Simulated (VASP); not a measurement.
Calculation: vdW-DF-cx, VASP's PBE PAW potentials (set 64) (plane waves; VASP).

VASP ran on this input.

POSCAR:
```
Ge
4.0567130
  0.0000000000   0.7071068359   0.7071068359
  0.7071068359   0.0000000000   0.7071068359
  0.7071068359   0.7071068359   0.0000000000
Ge
2
Cart
  0.0000000000   0.0000000000   0.0000000000
  0.3535534180   0.3535534180   0.3535534180
```

INCAR:
```
# general
SYSTEM    =  Ge
PREC      =  Accurate
ENCUT     =  520
LREAL     =  .FALSE.
LASPH     =  .TRUE.

# electronic loop
EDIFF     =  1E-7
NELM      =  100
ALGO      =  Normal   # blocked Davidson
LMAXMIX   =  4

# smearing
ISMEAR    =  1   # Methfessel-Paxton
SIGMA     =  0.1   # width (eV)

# functional
GGA       =  CX
LUSE_VDW  =  .TRUE.
AGGAC     =  0.0

# ions
ISIF      =  2   # forces and stress, cell fixed

# output
LWAVE     =  .FALSE.
LCHARG    =  .FALSE.
```

KPOINTS:
```
Automatic mesh
0
Gamma
11 11 11
0 0 0
```

POTCAR, in this order: Ge_d (PBE.64 set). Program: vasp_std.

The run wrote:

File OUTCAR:
```
 ion  position               nearest neighbor table
   1  0.000  0.000  0.000-   2 2.48   2 2.48   2 2.48   2 2.48
   2  0.250  0.250  0.250-   1 2.48   1 2.48   1 2.48   1 2.48
  LATTYP: Found a face centered cubic cell.
 ALAT       =     5.7370589874
 Subroutine PRICEL returns:
 Original cell was already a primitive cell.
 Subroutine GETGRP returns: Found 48 space group operations
The static configuration has the point symmetry T_d .
 The point group associated with its full space group is O_h .
The dynamic configuration has the point symmetry T_d .
 Subroutine INISYM returns: Found 48 space group operations
 Subroutine IBZKPT returns following result:
 Found     56 irreducible k-points:

 Following reciprocal coordinates:
            Coordinates               Weight
  0.000000  0.000000  0.000000      1.000000
  0.090909  0.000000  0.000000      8.000000
  0.181818  0.000000  0.000000      8.000000
  0.272727  0.000000  0.000000      8.000000
  0.363636  0.000000  0.000000      8.000000
  0.454545  0.000000  0.000000      8.000000
  0.090909  0.090909  0.000000      6.000000
  0.181818  0.090909  0.000000     24.000000
  0.272727  0.090909  0.000000     24.000000
  0.363636  0.090909  0.000000     24.000000
  0.454545  0.090909  0.000000     24.000000
 -0.454545  0.090909  0.000000     24.000000
 -0.363636  0.090909  0.000000     24.000000
 -0.272727  0.090909  0.000000     24.000000
 -0.181818  0.090909  0.000000     24.000000
 -0.090909  0.090909  0.000000     12.000000
  0.181818  0.181818  0.000000      6.000000
  0.272727  0.181818  0.000000     24.000000
  0.363636  0.181818  0.000000     24.000000
  0.454545  0.181818  0.000000     24.000000
 -0.454545  0.181818  0.000000     24.000000
 -0.363636  0.181818  0.000000     24.000000
 -0.272727  0.181818  0.000000     24.000000
 -0.181818  0.181818  0.000000     12.000000
  0.272727  0.272727  0.000000      6.000000
  0.363636  0.272727  0.000000     24.000000
  0.454545  0.272727  0.000000     24.000000
 -0.454545  0.272727  0.000000     24.000000
 -0.363636  0.272727  0.000000     24.000000
 -0.272727  0.272727  0.000000     12.000000
  0.363636  0.363636  0.000000      6.000000
  0.454545  0.363636  0.000000     24.000000
 -0.454545  0.363636  0.000000     24.000000
 -0.363636  0.363636  0.000000     12.000000
  0.454545  0.454545  0.000000      6.000000
 -0.454545  0.454545  0.000000     12.000000
  0.272727  0.181818  0.090909     24.000000
  0.363636  0.181818  0.090909     48.000000
  0.454545  0.181818  0.090909     48.000000
 -0.454545  0.181818  0.090909     48.000000
   k-points           NKPTS =     56   k-points in BZ     NKDIM =     56   number of bands    NBANDS=     18
   number of dos      NEDOS =    301   number of ions     NIONS =      2
   total plane-waves  NPLWV =  27000
   dimension x,y,z NGX =    30 NGY =   30 NGZ =   30
   dimension x,y,z NGXF=    60 NGYF=   60 NGZF=   60
   ions per type =               2
   PREC   = accura    normal or accurate (medium, high low for compatibility)
   ISTART =      0    job   : 0-new  1-cont  2-samecut
   ICHARG =      2    charge: 1-file 2-atom 10-const
   ISPIN  =      1    spin polarized calculation?
   LNONCOLLINEAR =      F non collinear calculations
   LSORBIT =      F    spin-orbit coupling
   INIWAV =      1    electr: 0-lowe 1-rand  2-diag
   ENCUT  =  520.0 eV  38.22 Ry    6.18 a.u.   7.54  7.54  7.54*2*pi/ulx,y,z
   NELM   =    100;   NELMIN=  2; NELMDL= -5     # of ELM steps
   EDIFF  = 0.1E-06   stopping-criterion for ELM
   LREAL  =      F    real-space projection
   NLSPLINE    = F    spline interpolate recip. space projectors
...
```

### OSZICAR
```
       N       E                     dE             d eps       ncg     rms          rms(c)
DAV:   1     0.169526453107E+03    0.16953E+03   -0.15594E+04  2048   0.418E+03
DAV:   2     0.181502908907E+02   -0.15138E+03   -0.14881E+03  2024   0.539E+02
DAV:   3    -0.208501695530E+01   -0.20235E+02   -0.20095E+02  2166   0.147E+02
DAV:   4    -0.272088377405E+01   -0.63587E+00   -0.63476E+00  2324   0.299E+01
DAV:   5    -0.273153789636E+01   -0.10654E-01   -0.10653E-01  2282   0.401E+00    0.301E+00
DAV:   6    -0.265574653833E+01    0.75791E-01   -0.32412E-02  2162   0.207E+00    0.177E+00
DAV:   7    -0.261807869626E+01    0.37668E-01   -0.68735E-02  2114   0.250E+00    0.160E-01
DAV:   8    -0.261948933899E+01   -0.14106E-02   -0.57462E-03  2262   0.112E+00    0.442E-02
DAV:   9    -0.261968458236E+01   -0.19524E-03   -0.34786E-04  2200   0.255E-01    0.163E-02
DAV:  10    -0.261969147418E+01   -0.68918E-05   -0.21695E-05  2884   0.483E-02    0.633E-03
DAV:  11    -0.261969413326E+01   -0.26591E-05   -0.59076E-06  2160   0.266E-02    0.200E-03
DAV:  12    -0.261969407772E+01    0.55542E-07   -0.18853E-07  1726   0.784E-03
   1 F= -.26196941E+01 E0= -.26197367E+01  d E =0.127758E-03
```

**OUTCAR**
```
------------------------ aborting loop because EDIFF is reached ----------------------------------------
  FORCE on cell =-STRESS in cart. coord.  units (eV):
  Direction    XX          YY          ZZ          XY          YZ          ZX
  --------------------------------------------------------------------------------------
  Total       -0.5450509     -0.5450509     -0.5450509      0.0000000      0.0000000     -0.0000000
  in kB      -18.4986355    -18.4986355    -18.4986355      0.0000000      0.0000000     -0.0000000
  external PRESSURE =     -18.4986355 kB  Pullay stress =       0.0000000 kB
  volume of cell :       47.21
      direct lattice vectors                 reciprocal lattice vectors
     0.000000000  2.868529494  2.868529494    -0.174305337  0.174305337  0.174305337
     2.868529494  0.000000000  2.868529494     0.174305337 -0.174305337  0.174305337
     2.868529494  2.868529494  0.000000000     0.174305337  0.174305337 -0.174305337
 POSITION                                       TOTAL-FORCE (eV/Angst)
 -----------------------------------------------------------------------------------
      0.00000      0.00000      0.00000        -0.000000     -0.000000      0.000000
      1.43426      1.43426      1.43426         0.000000      0.000000     -0.000000
 -----------------------------------------------------------------------------------
    total drift:                                0.000000     -0.000000      0.000000
  FREE ENERGIE OF THE ION-ELECTRON SYSTEM (eV)
  ---------------------------------------------------
  free  energy   TOTEN  =        -2.6196940777 eV

  energy  without entropy=       -2.6198218356  energy(sigma->0) =       -2.61973666
```
(Selected blocks of OUTCAR.)

### OUTCAR
```
 val. band max:        4.2856695460   @ k =   0.0909   0.0000   0.0000

 cond. band min:       4.4706886122   @ k =   0.0000   0.0000   0.0000


 Fermi energy:         4.4459535393

 k-point     1 :       0.0000    0.0000    0.0000
  band No.  band energies     occupation
      1     -20.3069      2.00000
      2     -20.3069      2.00000
      3     -20.3069      2.00000
      4     -20.2734      2.00000
      5     -20.2734      2.00000
      6     -20.0846      2.00000
      7     -20.0845      2.00000
      8     -20.0845      2.00000
      9     -20.0745      2.00000
     10     -20.0745      2.00000
     11      -8.0052      2.00000
     12       4.0748      2.00000
     13       4.4707      0.59521
     14       4.4707      0.59521
     15       4.4707      0.59515
     16       6.9795      0.00000
     17       6.9795      0.00000
     18       6.9795      0.00000

 k-point     2 :       0.0909    0.0000    0.0000
  band No.  band energies     occupation
      1     -20.3112      2.00000
      2     -20.3112      2.00000
      3     -20.3056      2.00000
      4     -20.2675      2.00000
      5     -20.2675      2.00000
      6     -20.0920      2.00000
      7     -20.0920      2.00000
      8     -20.0860      2.00000
      9     -20.0679      2.00000
     10     -20.0679      2.00000
     11      -7.9083      2.00000
     12       2.6604      2.00000
     13       4.2857      2.04587
     14       4.2857      2.04587
     15       5.2334     -0.00000
     16       7.2277      0.00000
     17       7.2277      0.00000
     18       7.4009      0.00000

 k-point     3 :       0.1818    0.0000    0.0000
  band No.  band energies     occupation
      1     -20.3186      2.00000
      2     -20.3186      2.00000
      3     -20.3023      2.00000
      4     -20.2561      2.00000
      5     -20.2561      2.00000
      6     -20.1022      2.00000
      7     -20.1022      2.00000
      8     -20.0899      2.00000
      9     -20.0599      2.00000
...
```

The compound is Ge in the diamond structure. This cell is one point of a volume scan, at 1.03 of the reference volume.
